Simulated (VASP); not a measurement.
Given:

```yaml
crystal:
  lattice:
    - [0.00000, 3.25929, 3.25929]
    - [3.25929, 0.00000, 3.25929]
    - [3.25929, 3.25929, 0.00000]
  atoms:
    - { symbol: Sb, position: [0.25000, 0.25000, 0.25000] }
    - { symbol: In, position: [0.00000, 0.00000, 0.00000] }
```

Method: PBEsol GGA, VASP's PBE PAW potentials (set 64) (plane waves; VASP). Numerical set-up: 530 eV cut-off, 9×9×9 Γ-centred mesh, first-order Methfessel-Paxton smearing of 0.10 eV, potentials Sb In_d.

InSb is a semiconductor with a small gap, which semilocal functionals tend to close; the run used a metal's smearing.

**Question.** Give the elastic stiffness tensor with the ions relaxed (GPa, in the frame of the cell).

**Answer.** 
```json
[
 {"": "xx", "xx": "61.2", "yy": "34.0", "zz": "34.0", "yz": "0.0", "xz": "0.0", "xy": "0.0"},
 {"": "yy", "xx": "34.0", "yy": "61.2", "zz": "34.0", "yz": "0.0", "xz": "0.0", "xy": "0.0"},
 {"": "zz", "xx": "34.0", "yy": "34.0", "zz": "61.2", "yz": "0.0", "xz": "0.0", "xy": "0.0"},
 {"": "yz", "xx": "0.0", "yy": "0.0", "zz": "0.0", "yz": "26.9", "xz": "0.0", "xy": "0.0"},
 {"": "xz", "xx": "0.0", "yy": "0.0", "zz": "0.0", "yz": "0.0", "xz": "26.9", "xy": "0.0"},
 {"": "xy", "xx": "0.0", "yy": "0.0", "zz": "0.0", "yz": "0.0", "xz": "0.0", "xy": "26.9"}
]
```

**Question.** Estimate the Hill bulk modulus, Hill shear modulus, Young's modulus, Poisson's ratio.

**Answer.** 
- Hill bulk modulus: 43.1 GPa
- Hill shear modulus: 204 kbar
- Young's modulus: 53.0 GPa
- Poisson's ratio: 0.295

The structure comes from a measured InSb entry (F-43m) of the Crystallography Open Database, whose conditions weren't checked. It was relaxed first.
